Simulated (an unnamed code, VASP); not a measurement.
**TiGe2As4 (TiGe2As4 monolayer): VASP beside the unnamed code**

Wanted: the spread between two codes on one cell, functional and k mesh. The cell is taken from a series of runs on this material, whose earlier steps may have relaxed, scaled, displaced or heated it; both programs get it as it stands.

Method: plane waves, with VASP 6.6.1 beside it; PBE with D3(BJ), in the unnamed code.

### Step 1. The structure

The cell holds 7 atoms: 4 As, 2 Ge and 1 Ti. Its edges and angles: a = 3.735 Å, b = 3.735 Å, c = 28.051 Å, α = 90.0°, β = 90.0°, γ = 120.0°. Vacuum lies along c.

### Step 2. VASP: single point, PBE with D3(BJ)

With cell and atoms fixed, the geometry can't cause a difference; cores, projectors, grids and the points listed under the comparison can.

Lines of VASP's logs that name or quote its potential files are left out.

INCAR

```
SYSTEM = TiGe2As4
PREC = Accurate
ENCUT = 410
EDIFF = 1E-06
NELM = 120
ISMEAR = -1
SIGMA = 0.02585
LREAL = .FALSE.
ALGO = Normal
GGA = PE
IVDW = 12
NBANDS = 37
LASPH = .TRUE.
LORBIT = 11
LWAVE = .FALSE.
LCHARG = .FALSE.
ISIF = 2
LDIPOL = .TRUE.
IDIPOL = 3
DIPOL = 0.5 0.5 0.5
LVHAR = .TRUE.
GGA_COMPAT = .FALSE.
NELMDL = -8
KPAR = 2
```

POSCAR

```
TiGe2As4
1.0
    3.7351095993      0.0000000000      0.0000000000
   -1.8675547997      3.2346997989      0.0000000000
    0.0000000000      0.0000000000     28.0510010911
As Ge Ti
4 2 1
Direct
    0.0000000000      0.0000000000      0.3208441642
    0.3333333333      0.6666666667      0.4486783901
    0.3333333333      0.6666666667      0.5513216099
    0.0000000000      0.0000000000      0.6791558358
    0.3333333333      0.6666666667      0.3620712746
    0.3333333333      0.6666666667      0.6379287254
    0.0000000000      0.0000000000      0.5000000000
```

KPOINTS

```
Automatic mesh
0
Gamma
12 12 1
0 0 0
```

PAW data sets: As, Ge_d and Ti_sv (PBE family, release 64).

Run with:

```bash
mpirun -np 2 vasp_std
```

Numbers of over 12 decimals in the logs are rounded to 6 here.

What it wrote:

```text
[banner, memory and clock lines left out]
running    2 mpi-ranks, on    1 nodes
 distrk:  each k-point on    1 cores,    2 groups
 distr:  one band on    1 cores,    1 groups

 POSCAR found type information on POSCAR AsGeTi
 POSCAR found :  3 types and       7 ions
 LDA part: xc-table for (Slater+PW92), standard interpolation
 POSCAR, INCAR and KPOINTS ok, starting setup
 FFT: planning ... GRIDC
 FFT: planning ... GRID_SOFT
 FFT: planning ... GRID
 WAVECAR not read
 entering main loop
       N       E                     dE             d eps       ncg     rms          rms(c)
DAV:   1     0.530090231161E+03    0.53009E+03   -0.25693E+04  1757   0.177E+03
DAV:   2     0.419900535737E+02   -0.48810E+03   -0.47591E+03  1643   0.479E+02
DAV:   3    -0.331150458213E+02   -0.75105E+02   -0.73707E+02  2145   0.158E+02
DAV:   4    -0.390292486545E+02   -0.59142E+01   -0.58893E+01  2274   0.427E+01
DAV:   5    -0.395596836209E+02   -0.53043E+00   -0.53030E+00  2119   0.794E+00
DAV:   6    -0.395793336018E+02   -0.19650E-01   -0.19650E-01  2103   0.141E+00
DAV:   7    -0.395802020887E+02   -0.86849E-03   -0.86848E-03  2071   0.256E-01
DAV:   8    -0.395802194321E+02   -0.17343E-04   -0.17343E-04  2191   0.422E-02    0.122E+01
DAV:   9    -0.384742111643E+02    0.11060E+01   -0.23152E+01  1820   0.249E+01    0.142E+01
DAV:  10    -0.374281503278E+02    0.10461E+01   -0.35818E+01  1988   0.292E+01    0.552E+00
DAV:  11    -0.370234403510E+02    0.40471E+00   -0.39669E+00  1657   0.745E+00    0.388E+00
DAV:  12    -0.367636020486E+02    0.25984E+00   -0.14596E+00  2055   0.596E+00    0.102E+00
DAV:  13    -0.367703187844E+02   -0.67167E-02   -0.93681E-02  1994   0.161E+00    0.824E-01
DAV:  14    -0.367730248961E+02   -0.27061E-02   -0.19532E-02  1980   0.666E-01    0.530E-01
[...]
DAV:  20    -0.367676356125E+02   -0.14494E-03   -0.45403E-05  1642   0.322E-02    0.172E-02
DAV:  21    -0.367676894874E+02   -0.53875E-04   -0.14960E-05  1770   0.262E-02    0.620E-03
DAV:  22    -0.367677383821E+02   -0.48895E-04   -0.12579E-05  1648   0.161E-02    0.666E-03
DAV:  23    -0.367677617414E+02   -0.23359E-04   -0.26225E-06  1210   0.984E-03    0.348E-03
DAV:  24    -0.367677711961E+02   -0.94548E-05   -0.16475E-06  1232   0.553E-03    0.931E-04
DAV:  25    -0.367677732901E+02   -0.20939E-05   -0.13671E-07   961   0.240E-03    0.562E-04
DAV:  26    -0.367677777925E+02   -0.45024E-05   -0.32403E-07  1007   0.175E-03    0.549E-04
DAV:  27    -0.367677787624E+02   -0.96990E-06   -0.57533E-08   947   0.111E-03
   1 F= -.39063875E+02 E0= -.39062673E+02  d E =-.240537E-02
```

OUTCAR, selected parts (step 2):

```text
ion  position               nearest neighbor table
   1  0.000  0.000  0.321-   5 2.45   5 2.45   5 2.45
   2  0.333  0.667  0.449-   5 2.43   7 2.59   7 2.59   7 2.59   3 2.88
   3  0.333  0.667  0.551-   6 2.43   7 2.59   7 2.59   7 2.59   2 2.88
   4  0.000  0.000  0.679-   6 2.45   6 2.45   6 2.45
   5  0.333  0.667  0.362-   2 2.43   1 2.45   1 2.45   1 2.45
   6  0.333  0.667  0.638-   3 2.43   4 2.45   4 2.45   4 2.45
   7  0.000  0.000  0.500-   2 2.59   3 2.59   2 2.59   3 2.59   2 2.59   3 2.59

  LATTYP: Found a hexagonal cell.
 ALAT       =     3.7351095993
 C/A-ratio  =     7.5100878155

 Subroutine GETGRP returns: Found 12 space group operations
 (whereof 12 operations were pure point group operations)

The static configuration has the point symmetry D_3h.

 Found     19 irreducible k-points:

   k-points           NKPTS =     19   k-points in BZ     NKDIM =     19   number of bands    NBANDS=     37

   dimension x,y,z NGX =    28 NGY =   28 NGZ =  192
   dimension x,y,z NGXF=    56 NGYF=   56 NGZF=  384

   ENCUT  =  410.0 eV  30.13 Ry    5.49 a.u.   6.17  6.17 46.31*2*pi/ulx,y,z

   NELECT =      60.0000    total number of electrons

 k-points in reciprocal lattice and weights: Automatic mesh
   0.00000000  0.00000000  0.00000000       0.007
   0.08333333 -0.00000000  0.00000000       0.042
   0.16666667  0.00000000  0.00000000       0.042
   0.25000000  0.00000000  0.00000000       0.042
   0.33333333 -0.00000000  0.00000000       0.042
   0.41666667 -0.00000000  0.00000000       0.042
   0.50000000  0.00000000  0.00000000       0.021
   0.08333333  0.08333333  0.00000000       0.042
   0.16666667  0.08333333  0.00000000       0.083
[...]
0.33333333  0.25000000  0.00000000       0.083
   0.33333333  0.33333333  0.00000000       0.014

 dipolmoment           0.000000      0.000000      0.000000 electrons x Angstroem

 average (electrostatic) potential at core
       1 -54.9868       2 -54.5391       3 -54.5391       4 -54.9868       5 -79.8560
       6 -79.8560       7 -81.7048

 E-fermi :  -0.6737

 k-point     1 :       0.0000    0.0000    0.0000
  band No.  band energies     occupation
    ...
     24      -1.2423      2.00000
     25      -1.1650      2.00000
     26      -1.1650      2.00000
     27      -0.9883      1.99999
     28      -0.9883      1.99999
     29      -0.6182      0.20909
     30      -0.6182      0.20909
     31       0.0546      0.00000
     32       1.0674      0.00000
     33       1.1912      0.00000
    ...

 k-point     2 :       0.0833   -0.0000    0.0000
  band No.  band energies     occupation
    ...
     26      -1.3377      2.00000
     27      -1.2812      2.00000
     28      -1.1565      2.00000
     29      -0.7808      1.96872
     30      -0.7262      1.76746
     31       0.1456      0.00000
     32       1.6028      0.00000
     33       1.6243      0.00000
     34       2.0861      0.00000
     35       2.2355      0.00000
    ...

 k-point     3 :       0.1667    0.0000    0.0000
  band No.  band energies     occupation
    ...
     26      -1.7382      2.00000
     27      -1.4702      2.00000
     28      -1.4272      2.00000
     29      -1.1288      2.00000
     30      -0.9810      1.99999
     31       0.0508      0.00000
     32       1.4418      0.00000
     33       1.4527      0.00000
     34       2.0992      0.00000
     35       2.2104      0.00000
    ...

 Edisp (eV)   -2.29610

  Total      -0.01705    -0.01705     0.01178     0.00000    -0.00000    -0.00000
  in kB      -0.08062    -0.08062     0.05570     0.00000    -0.00000    -0.00000
  external pressure =       -0.04 kB  Pullay stress =        0.00 kB

  energy-cutoff  :      410.00
  volume of cell :      338.91
      direct lattice vectors                 reciprocal lattice vectors
     3.735109599  0.000000000  0.000000000     0.267729761  0.154573850  0.000000000
    -1.867554800  3.234699799  0.000000000     0.000000000  0.309147699  0.000000000
     0.000000000  0.000000000 28.051001091     0.000000000  0.000000000  0.035649352

 POSITION                                       TOTAL-FORCE (eV/Angst)
 -----------------------------------------------------------------------------------
      0.00000      0.00000      9.00000         0.000000     -0.000000     -0.029017
     -0.00000      2.15647     12.58588         0.000000     -0.000000     -0.000202
     -0.00000      2.15647     15.46512         0.000000     -0.000000      0.000202
      0.00000      0.00000     19.05100         0.000000     -0.000000      0.029017
     -0.00000      2.15647     10.15646        -0.000000     -0.000000      0.011713
     -0.00000      2.15647     17.89454        -0.000000      0.000000     -0.011713
      0.00000      0.00000     14.02550         0.000000     -0.000000      0.000000
 -----------------------------------------------------------------------------------
    total drift:                               -0.000002      0.000001     -0.000000

  FREE ENERGIE OF THE ION-ELECTRON SYSTEM (eV)
  ---------------------------------------------------
  free  energy   TOTEN  =       -39.0638751877 eV

  energy  without entropy=      -39.0614698166  energy(sigma->0) =      -39.06267250

 vacuum level on the upper side and lower side of the slab         4.384         4.384

 total charge
# of ion       s       p       d       tot
------------------------------------------
    1        1.274   1.459   0.037   2.770
    2        1.226   1.572   0.036   2.834
    3        1.226   1.572   0.036   2.834
    4        1.274   1.459   0.037   2.770
    5        1.129   1.190  10.053  12.372
    6        1.129   1.190  10.053  12.372
    7        2.174   6.135   1.891  10.201
--------------------------------------------------
tot          9.433  14.577  22.144  46.155

[... 3 further parts left out ...]
```

### Step 3. The unnamed code: single point, PBE with D3(BJ)

The unnamed code runs on its PAW soft_1 files.

The same cell, functional, mesh and smearing now go to the unnamed code, which takes its cutoff from its data sets.

input.yaml

```yaml
crystal:
  lattice:
    - [3.7351095993, 0.0, 0.0]
    - [-1.8675547997, 3.2346997989, 0.0]
    - [0.0, 0.0, 28.0510010911]
  atoms:
    - { symbol: As, position: [0.0, 0.0, 0.3208441642] }
    - { symbol: Ge, position: [0.3333333333, 0.6666666667, 0.3620712746] }
    - { symbol: As, position: [0.3333333333, 0.6666666667, 0.4486783901] }
    - { symbol: Ti, position: [0.0, 0.0, 0.5] }
    - { symbol: As, position: [0.3333333333, 0.6666666667, 0.5513216099] }
    - { symbol: Ge, position: [0.3333333333, 0.6666666667, 0.6379287254] }
    - { symbol: As, position: [0.0, 0.0, 0.6791558358] }
kpoints:
  mp_grid: { grid: [12, 12, 1] }
  band_path:
    path: [[0, 0, 0], [0.5, 0, 0], [0.33333333, 0.33333333, 0], [0, 0, 0]]
    npoints: 16
hamiltonian:
  xc: pbe
  dispersion: d3bj
  pseudopotentials: { kind: paw, paw: { folder: soft_1 } }
scf:
  occupations: { method: fermi_dirac, width: 0.02585 }
  convergence: { dr2_threshold: 1.0e-10 }
efield:
  axis: 3
  dipole_correction: true
  ramp_position: 0.97
  ramp_width: 0.06
  amplitude: 0
output:
  dos: { projected: true, e_range: [-6, 5] }
  write_potential: true
  write_density: true
  volumetric_format: npy
  elf: true
```

Run with:

```bash
dft run input.yaml --threads 4 --pin off --max-ram 6144MiB --backend cpu --events-out ev --progress --plain --runs-dir out
```

What it wrote:

```text
Engine: dft, aarch64-unknown-linux-gnu
Pseudopotentials: kind: paw
Pseudopotential: As, paw, valence charge 15, recommended cutoff 420 eV (normal), soft_1/As.paw
Pseudopotential: Ge, paw, valence charge 14, recommended cutoff 420 eV (normal), soft_1/Ge.paw
Pseudopotential: Ti, paw, valence charge 12, recommended cutoff 420 eV (normal), soft_1/Ti.paw
Functional definition: PBE
  parameter kappa = 0.804
  parameter beta = 0.066725
  exchange = pbe_x(kappa = kappa, mu = beta*pi^2/3)
  correlation = pbe_c(beta = beta)
Crystal: 7 atoms, lattice volume = 338.911 Å³
Basis set: ecut = 420 eV, 6609 PW (Γ)
Bands: 60, of which v1, the nominal top of the filled ones, is band 50 counted from 1 (49 counted from 0)
Symmetry: 6 space group operations
k-points: 19 of 144 (time reversal used)
Non-local potential: As, projectors of the file, l = 0: 2, l = 1: 2, l = 2: 3, l = 3: 1
Non-local potential: Ge, projectors of the file, l = 0: 2, l = 1: 2, l = 2: 3, l = 3: 1
Non-local potential: Ti, projectors of the file, l = 0: 3, l = 1: 2, l = 2: 3, l = 3: 1
PAW form: soft (Blöchl's): semilocal exchange-correlation on the pseudo side does not see the compensation charge
PAW one-centre angular grid: As, 590 points (default); XC on 64 Gauss nodes
PAW one-centre angular grid: Ge, 590 points (default); XC on 64 Gauss nodes
PAW one-centre angular grid: Ti, 590 points (default); XC on 64 Gauss nodes
Initial density: superposition of atomic densities (neutral atoms: chi_scale 0, normalization atom)
Initial wavefunctions: pseudopotential atomic-orbital guess
Functional: x = pbe(κ = 0.804, μ = 0.219515), c = pbe(β = 0.066725)
SCF iter   1: F=—  HF=-30518.456048 eV  |F-HF|=—  |Δ(HF+E_count)|=         —  Δρ=2.43e-2  dr2=5.81e0  ethr=3.10e-3  p=-0.000 e·Å  D=-1.37e-14 V/Å  ΔV_dip=0.00 eV  dr2_dipole=6.44e-8  V_vac-E_F(+/−)=6.66/6.66 eV  ⟨swp⟩=6.8  Hψ=4233  notcnv=0  defer=3
efield: sawtooth ramp at fractional position 0.9700 (set: `efield.ramp_position`, or a place that a band, a saddle search or an elastic batch's reference lends), width 0.0600; the density the first Hamiltonian is built on has a dipole p = -0.000 e·Å; the dipole correction subtracts the counter field D = -1.37e-14 V/Å, which shifts the + side's vacuum level by +0.00 eV against the − side's; the planar-averaged density in the ramp window peaks in size at 1.9e-6 e/Å³
preconditioner: auto → LDOS  [insulator: Δε(μ)=0.095 eV  Ē_g=7.825 eV  σ=0.026 eV  W_gap=0.52  n_scr=72 (ndim 8)  ℏωp=11.4 eV  f_vac=0.523  D(μ)=2.55/eV (n_scr^D=10)  ε∞_Penn≈3.1  β→1.0]
SCF iter   2: F=—  HF=-30518.116736 eV  |F-HF|=—  |Δ(HF+E_count)|=   3.39e-1  Δρ=1.31e-2  dr2=2.18e0  ethr=3.10e-3  p=-0.000 e·Å  D=-2.84e-5 V/Å  ΔV_dip=0.00 eV  dr2_dipole=1.56e-6  V_vac-E_F(+/−)=3.97/3.97 eV  ⟨swp⟩=3.3  Hψ=2121  notcnv=0  defer=60
SCF iter   3: F=—  HF=-30517.787639 eV  |F-HF|=—  |Δ(HF+E_count)|=   3.29e-1  Δρ=4.53e-3  dr2=1.63e-1  ethr=2.18e-3  p=0.000 e·Å  D=2.22e-6 V/Å  ΔV_dip=-0.00 eV  dr2_dipole=5.47e-9  V_vac-E_F(+/−)=5.35/5.35 eV  ⟨swp⟩=3.3  Hψ=1705  notcnv=0  defer=60
SCF iter   4: F=—  HF=-30517.762000 eV  |F-HF|=—  |Δ(HF+E_count)|=   2.56e-2  Δρ=1.78e-3  dr2=5.08e-2  ethr=1.63e-4  p=0.000 e·Å  D=1.53e-5 V/Å  ΔV_dip=-0.00 eV  dr2_dipole=4.32e-8  V_vac-E_F(+/−)=4.97/4.97 eV  ⟨swp⟩=4.2  Hψ=2318  notcnv=0  defer=56
SCF iter   5: F=—  HF=-30517.753847 eV  |F-HF|=—  |Δ(HF+E_count)|=   8.15e-3  Δρ=4.99e-4  dr2=2.16e-3  ethr=5.08e-5  p=-0.000 e·Å  D=-3.82e-6 V/Å  ΔV_dip=0.00 eV  dr2_dipole=3.34e-9  V_vac-E_F(+/−)=5.08/5.08 eV  ⟨swp⟩=3.0  Hψ=1546  notcnv=0  defer=56
SCF iter   6: F=—  HF=-30517.753844 eV  |F-HF|=—  |Δ(HF+E_count)|=   2.63e-6  Δρ=1.90e-4  dr2=1.11e-4  ethr=2.16e-6  p=-0.000 e·Å  D=-4.87e-8 V/Å  ΔV_dip=0.00 eV  dr2_dipole=9.15e-13  V_vac-E_F(+/−)=5.06/5.06 eV  ⟨swp⟩=3.0  Hψ=2000  notcnv=0  defer=56
SCF iter   7: F=—  HF=-30517.753929 eV  |F-HF|=—  |Δ(HF+E_count)|=   8.51e-5  Δρ=9.13e-5  dr2=4.69e-5  ethr=1.11e-7  p=0.000 e·Å  D=2.96e-7 V/Å  ΔV_dip=-0.00 eV  dr2_dipole=1.51e-11  V_vac-E_F(+/−)=5.06/5.06 eV  ⟨swp⟩=2.0  Hψ=1578  notcnv=0  defer=56
SCF iter   8: F=—  HF=-30517.753938 eV  |F-HF|=—  |Δ(HF+E_count)|=   8.67e-6  Δρ=2.10e-5  dr2=1.39e-6  ethr=4.69e-8  p=-0.000 e·Å  D=-5.77e-7 V/Å  ΔV_dip=0.00 eV  dr2_dipole=2.30e-11  V_vac-E_F(+/−)=5.05/5.05 eV  ⟨swp⟩=2.0  Hψ=1294  notcnv=0  defer=56
SCF iter   9: F=—  HF=-30517.754013 eV  |F-HF|=—  |Δ(HF+E_count)|=   7.48e-5  Δρ=7.54e-6  dr2=2.07e-7  ethr=1.39e-9  p=0.000 e·Å  D=7.88e-7 V/Å  ΔV_dip=-0.00 eV  dr2_dipole=4.14e-11  V_vac-E_F(+/−)=5.05/5.05 eV  ⟨swp⟩=2.3  Hψ=1915  notcnv=0  defer=56
SCF iter  10: F=—  HF=-30517.754013 eV  |F-HF|=—  |Δ(HF+E_count)|=   2.00e-7  Δρ=2.35e-6  dr2=1.60e-8  ethr=2.07e-10  p=-0.000 e·Å  D=-1.37e-6 V/Å  ΔV_dip=0.00 eV  dr2_dipole=1.30e-10  V_vac-E_F(+/−)=5.05/5.05 eV  ⟨swp⟩=3.0  Hψ=2196  notcnv=0  defer=56
SCF iter  11: F=—  HF=-30517.754013 eV  |F-HF|=—  |Δ(HF+E_count)|=   1.94e-8  Δρ=6.83e-7  dr2=7.35e-9  ethr=1.60e-11  p=0.000 e·Å  D=3.98e-6 V/Å  ΔV_dip=-0.00 eV  dr2_dipole=1.09e-9  V_vac-E_F(+/−)=5.05/5.05 eV  ⟨swp⟩=3.1  Hψ=2340  notcnv=0  defer=56
SCF iter  12: F=—  HF=-30517.754013 eV  |F-HF|=—  |Δ(HF+E_count)|=   1.38e-9  Δρ=2.82e-7  dr2=1.01e-9  ethr=7.35e-12  p=-0.000 e·Å  D=-1.43e-6 V/Å  ΔV_dip=0.00 eV  dr2_dipole=1.43e-10  V_vac-E_F(+/−)=5.05/5.05 eV  ⟨swp⟩=2.1  Hψ=1589  notcnv=0  defer=56
SCF iter  13: F=-30517.754013 eV  HF=-30517.754013 eV  |F-HF|=6.55e-11  |Δ(HF+E_count)|=  4.00e-11  Δρ=1.16e-7  dr2=6.47e-11  ethr=1.00e-12  p=0.000 e·Å  D=1.26e-7 V/Å  ΔV_dip=-0.00 eV  dr2_dipole=1.07e-12  V_vac-E_F(+/−)=5.05/5.05 eV  ⟨swp⟩=10.7  Hψ=4414  notcnv=0
SCF 1 converged in 13 iterations: F = -30517.754013 eV  dr2 = 6.47e-11
  greatest PAW one-centre occupation: 0.999 electrons in one spin orbital (limit 2), on the As atom at site 0 (counted from 0), in its partial waves of l = 2
NSCF: frozen V_eff on 49 k-points
efield: sawtooth ramp at fractional position 0.9700 (kept from the solve that this one continues, or follows in the run), width 0.0600; the density the first Hamiltonian is built on has a dipole p = 0.000 e·Å; the dipole correction subtracts the counter field D = 1.26e-7 V/Å, which shifts the + side's vacuum level by -0.00 eV against the − side's; the planar-averaged density in the ramp window peaks in size at 1.8e-6 e/Å³
WARN: The output density's exchange-correlation potential varies sharply where the density is thin. Do not read a vacuum level from v_tot or v_xc, or from such a field of the output density. On a cell that repeats whose density bears no net charge and no dipole along the vacuum's axis use v_es (v_loc + v_h of the components); under efield.dipole_correction with no amplitude use v_es + v_field, which holds any externa [...]
SCF converged after 13 iterations
Free energy (F): -30517.754013 eV
Harris-Foulkes:  -30517.754013 eV  (|F-HF|=6.55e-11)
Internal energy: -30517.751652 eV  (E = F + TS)
E sigma→0 (E₀):  -30517.752832 eV
Entropy (-TS):   -0.002361 eV (-0.337 meV/atom)
Fermi energy:    1.261213 eV
Dipole field:    D = -0.000001 V/Å  (p = -0.000002 e·Å, saw-weighted, corrected)
Work function:   Φ+ = 5.0525 eV   Φ− = 5.0525 eV
Levels:          The Fermi level and band energies are counted from a zero that moves with the ramp; work functions are not
--- Per-component energies (eV) ---
  E_band       = -2234.929651
  E_kinetic    = 854.860170
  E_local      = -124584.122325  (includes V_loc(G=0)·N_el)
  E_nonlocal   = -1076.089627
  E_hartree    = 62172.859808
  E_xc         = -540.586828
  E_vxc        = -569.885281  (∫ρ·V_xc dr)
  E_paw        = -13122.479235  (= ΣΔE_a)
  E_vpaw       = -1205.411789  (= ΣTr[D̂ρ^β])
  E_aug_tail   = -0.000078  (compensation charges beyond the density's cutoff)
  E_efield     = 0.000000  (sawtooth field / dipole correction)
  E_vefield    = 0.000000  (∫n·V_field dr)
  E_ewald      = 45780.102854
  E_disp       = -2.296393  (pairwise vdW)
  E_smearing   = -0.002361  (= −TS)
  E_closure    = -0.000000  (closes the sum)
  Σ components = -30517.754013   (vs F -30517.754013, Δ=0.00e0)
--- Band table (eV; the first three rows and the last of 19) ---
  k-point 0: bands = [... 46 lower, 0.9536, 0.9536, 1.3156, 1.3156, 1.9926, 3.0114, 3.1336, 4.1438, ... 6 higher]
  k-point 1: bands = [... 46 lower, 0.6490, 0.7854, 1.1510, 1.2072, 2.0814, 3.5441, 3.5661, 4.0224, ... 6 higher]
  k-point 2: bands = [... 46 lower, 0.4693, 0.5037, 0.8022, 0.9516, 1.9862, 3.3814, 3.3927, 4.0349, ... 6 higher]
  k-point 18: bands = [... 46 lower, -0.9937, -0.9910, -0.1265, 0.5729, 2.1267, 2.5253, 2.6420, 3.3087, ... 6 higher]
```

Run time: 30 s. Hardware: 4 threads of Arm Neoverse V1, shared host; peak memory 1.2 GiB.

### Step 4. Differences

Known differences besides the potentials themselves: the data sets hold 100 valence electrons in the unnamed code (on its PAW soft_1 files) and 60 in VASP; the cutoff is 420 eV in the unnamed code and 410 eV in VASP. Total energies have different zeros and are not compared.

The two programs side by side:

```
                                   quantity  unnamed  VASP  difference
 work function, lower of the two faces (eV)    5.05  5.06       -0.01
work function, higher of the two faces (eV)    5.05  5.06       -0.01
```

Where the cell holds vacuum, a pressure given here is an average over it and none of the material.

### Step 5. What came out

```yaml
difference_in_work_function_lower_of_the_two_faces_single_point_pbe_with_d3_bj: -0.0052 eV
```

The difference in work function, lower of the two faces is -0.0052 eV (single point, PBE with D3(BJ)). The data sets hold unlike numbers of valence electrons (100 in the unnamed code and 60 in VASP), so part of the differences may come from the potentials. Such differences can come from data sets, numerical settings and the points named under the comparisons, not from the functional's error against experiment.

[Lines on the potential files, build, host, timing and source positions are cut from VASP's logs without a mark.]

[Logs are printed without paths, hosts, clocks, repeated set-up lines and the standing remarks that a program may print on its own settings, such as how far it seeks lower states.]

[Hosts, paths, dates, database ids (printed as entryN), source tags and the programs' standing remarks are cut or masked in the printed files.]

[VASP runs that did not converge can be left out without a line of their own.]
